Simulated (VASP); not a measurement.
Calculation: PBE GGA, VASP's PBE PAW potentials (set 64) (plane waves; VASP).

VASP ran on this input.

### KPOINTS
```
Automatic
0
gamma
 1 1 1
0 0 0
```

**INCAR**
```
ALGO = Fast
EDIFF = 1E-6
ENCUT = 400
GGA = PE
ISMEAR = 0
ISPIN = 2
ISYM = 0
LASPH = .TRUE.
LCHARG = .FALSE.
LHYPERFINE = .TRUE.
LMAXMIX = 4
LORBIT = 11
LREAL = Auto
LWAVE = .TRUE.
MAGMOM = 71*0.0282
NELM = 100
NELMIN = 4
NUPDOWN = 2
PREC = Normal
SIGMA = 0.05
SYSTEM = Ga35GeN35
```

POSCAR:
```
Ga35GeN35
9.7366360
  0.4999999890  -0.8660253723   0.0000000000
  0.4999999890   0.8660253723   0.0000000000
  0.0000000000   0.0000000000   1.0841818448
Ga N Ge
35 35 1
Cartesian
  0.1663527528  -0.0962890910   0.2687720136
  0.1661083551   0.0962833982   1.0825032007
  0.1682969514  -0.0965120429   0.8120105107
  0.1645228008   0.0979145253   0.5385628376
  0.3244296477   0.1970582558   0.2718284466
  0.3330468320   0.3851516855   1.0830436068
  0.3360611539   0.1910389745   0.8132181270
  0.3308587279   0.3864208900   0.5385585926
  0.4997819496   0.4812768000   0.2687976194
  0.5002023224   0.6734039097   1.0832983950
  0.5009686829   0.4799396451   0.8121074365
  0.5009494984   0.6731223392   0.5420012458
  0.3325763182  -0.3846892314   0.2701957341
  0.3331518072  -0.1923935883   1.0840753079
  0.3339013458  -0.3852644775   0.8138771258
  0.3337965302  -0.1925468085   0.5435889002
  0.4987168772  -0.0941796885   0.2709785083
  0.4984267494   0.0969984703   0.0021801844
  0.5024227559  -0.1001483142   0.8161247218
  0.6640151672   0.1922038827   0.2710878430
  0.6664938249   0.3849788656   1.0841471608
  0.6711997719   0.1922386528   0.8163365650
  0.6669687674   0.3844142145   0.5437304041
  0.4968513255  -0.6728904090   0.2690258706
  0.4999335781  -0.4811416841   1.0833923632
  0.5022273666  -0.6733216908   0.8122157710
  0.4981418351  -0.4800635594   0.5423332807
  0.6644297713  -0.3828384876   0.2692271262
  0.6668335996  -0.1924060315   0.0000424814
  0.6676136335  -0.3869582177   0.8124719634
  0.6700310007  -0.1919134380   0.5446488354
  0.8331251609  -0.0962911319   0.2701372558
  0.8333845792   0.0959916729   0.0000827327
  0.8356043197  -0.0974731125   0.8144837177
  0.8345433973   0.0930581620   0.5446882367
  0.1687713169  -0.0943112459   0.4737671589
  0.1627463838   0.0959583424   0.2025316465
  0.1667805605  -0.0957220096   1.0160417252
  0.1701634639   0.0968165468   0.7417555788
  0.3314548863   0.3879902070   0.2031191408
  0.3332747156   0.1924691641   1.0165198399
  0.3345062890   0.3818299063   0.7417573399
  0.4995257463   0.4783958578   0.4738614783
  0.4998936759   0.6735552234   0.2035578014
  0.4995213942   0.4806598618   1.0161417895
  0.5018712712   0.6725741051   0.7452895506
  0.3320990674  -0.3842158864   0.4748571596
  0.3333860948  -0.1919085159   0.2046984317
  0.3331360900  -0.3847503573   1.0175737920
  0.3350983043  -0.1928125218   0.7467029760
  0.5022015891  -0.0921941223   0.4784184258
  0.4936417743   0.0996399887   0.2091959035
  0.5000681110  -0.0954335311   1.0194639484
  0.5061921664   0.0925969272   0.7482621236
  0.6642739556   0.1885381421   0.4784168824
  0.6660716260   0.3843223452   0.2047550190
  0.6658557617   0.1918634930   1.0196557371
  0.6677579777   0.3835374657   0.7468186799
  0.4978696607  -0.6723111413   0.4740144641
  0.4990489222  -0.4807321173   0.2034867755
  0.5000209535  -0.6737476369   1.0161508852
  0.5003923381  -0.4813097854   0.7456735742
  0.6643449716  -0.3836182633   0.4740699053
  0.6649163050  -0.1902299667   0.2047395615
  0.6668948122  -0.3850827969   1.0163846789
  0.6691135306  -0.1942496953   0.7474654225
  0.8351585529  -0.0973326623   0.4747055740
  0.8303909658   0.0963335668   0.2046231367
  0.8335995089  -0.0964286966   1.0179014513
  0.8360535066   0.0950526483   0.7473110352
  0.4959083060   0.0984886981   0.5475441720
```

POTCAR, in this order: Ga N Ge (PBE.64 set). Program: vasp_gam. Read from the step before: WAVECAR. NUPDOWN = 2 holds the cell in a triplet, which need not be the ground state of this even-electron defect.

At this cut-off the stress carries a Pulay error, which pulls relaxed volumes low.  The supercell is sampled at Γ alone, which is coarse: total energies, pressure and levels can be off, energies of defects by several tenths of an eV.

### Question
What does the run give for the energy per atom (σ→0) and pressure?

### Answer

- energy per atom (σ→0): -5.953 eV/atom
- pressure: -1.21 GPa

### OSZICAR
```
       N       E                     dE             d eps       ncg     rms          rms(c)
DAV:   1    -0.422647549579E+03   -0.42265E+03   -0.16890E-05   832   0.125E-02    0.498E-03
RMM:   2    -0.422647548451E+03    0.11278E-05   -0.51350E-06   596   0.431E-03    0.163E-03
RMM:   3    -0.422647548543E+03   -0.92141E-07   -0.32310E-06   631   0.286E-03    0.129E-03
RMM:   4    -0.422647548513E+03    0.29911E-07   -0.29951E-07   507   0.114E-03
   1 F= -.42264755E+03 E0= -.42264755E+03  d E =-.136590E-12  mag=     2.0000
```

The cell is a supercell with a defect, built from GaN (wurtzite): Ge_Ga-vac_N.
